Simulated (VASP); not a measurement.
VASP input:

INCAR:
```
SYSTEM = Rb
PREC = Accurate
ENCUT = 400
EDIFF = 1E-6
NELM = 40
ALGO = Normal
LREAL = .FALSE.
LASPH = .TRUE.
ISMEAR = 1
SIGMA = 0.1
GGA = PE
LMAXMIX = 4
LWAVE = .FALSE.
LCHARG = .FALSE.
ISIF = 2
```

### KPOINTS
```
Automatic mesh
0
Gamma
7 7 7
0 0 0
```

### POSCAR
```
Rb
1
   -2.8250000000     2.8250000000     2.8250000000
    2.8250000000    -2.8250000000     2.8250000000
    2.8250000000     2.8250000000    -2.8250000000
Rb
2
Direct
  0.0000000000   0.0000000000   0.0000000000
  0.0000000000   0.0000000000   0.0000000000
```

POTCAR, in this order: Rb_sv (PBE.64 set). Program: vasp_std.

Task: Does this input run properly? What does VASP do?

Result: There is a fault: one atom is typed twice, on or next to the same site. VASP stops with an error: VERY BAD NEWS! internal error in subroutine LATTYP: Cellvolume is zero ! -3 ----> I REFUSE TO CONTINUE WITH THIS SICK JOB ... BYE!!! <----

### standard output
```
 POSCAR found type information on POSCAR Rb
 POSCAR found :  1 types and       2 ions
 Reading from existing POTCAR
 Reading from existing POTCAR
 LDA part: xc-table for (Slater+PW92), standard interpolation

 -----------------------------------------------------------------------------
|                                                                             |
|           W    W    AA    RRRRR   N    N  II  N    N   GGGG   !!!           |
|           W    W   A  A   R    R  NN   N  II  NN   N  G    G  !!!           |
|           W    W  A    A  R    R  N N  N  II  N N  N  G       !!!           |
|           W WW W  AAAAAA  RRRRR   N  N N  II  N  N N  G  GGG   !            |
|           WW  WW  A    A  R   R   N   NN  II  N   NN  G    G                |
|           W    W  A    A  R    R  N    N  II  N    N   GGGG   !!!           |
|                                                                             |
|     The distance between some ions is very small. Please check the          |
|     nearest-neighbor list in the OUTCAR file.                               |
|     I HOPE YOU KNOW WHAT YOU ARE DOING!                                     |
|                                                                             |
 -----------------------------------------------------------------------------

 -----------------------------------------------------------------------------
|                                                                             |
|     EEEEEEE  RRRRRR   RRRRRR   OOOOOOO  RRRRRR      ###     ###     ###     |
|     E        R     R  R     R  O     O  R     R     ###     ###     ###     |
|     E        R     R  R     R  O     O  R     R     ###     ###     ###     |
|     EEEEE    RRRRRR   RRRRRR   O     O  RRRRRR       #       #       #      |
|     E        R   R    R   R    O     O  R   R                               |
|     E        R    R   R    R   O     O  R    R      ###     ###     ###     |
|     EEEEEEE  R     R  R     R  OOOOOOO  R     R     ###     ###     ###     |
|                                                                             |
|     VERY BAD NEWS! internal error in subroutine LATTYP: Cellvolume is       |
|     zero ! -3                                                               |
|                                                                             |
|       ---->  I REFUSE TO CONTINUE WITH THIS SICK JOB ... BYE!!! <----       |
|                                                                             |
 -----------------------------------------------------------------------------
```

To mend it, correct POSCAR.
POSCAR:
```
Rb
1
   -2.8250000000     2.8250000000     2.8250000000
    2.8250000000    -2.8250000000     2.8250000000
    2.8250000000     2.8250000000    -2.8250000000
Rb
1
Direct
  0.0000000000   0.0000000000   0.0000000000
```
The mended run (PBE GGA, plane waves, VASP's PBE PAW potentials (set 64)) converges, and its OSZICAR ends with
```
   1 F= -.93783485E+00 E0= -.93782678E+00  d E =-.241849E-04
```

The compound is Rb in the bcc structure. The cell was not relaxed at this level.
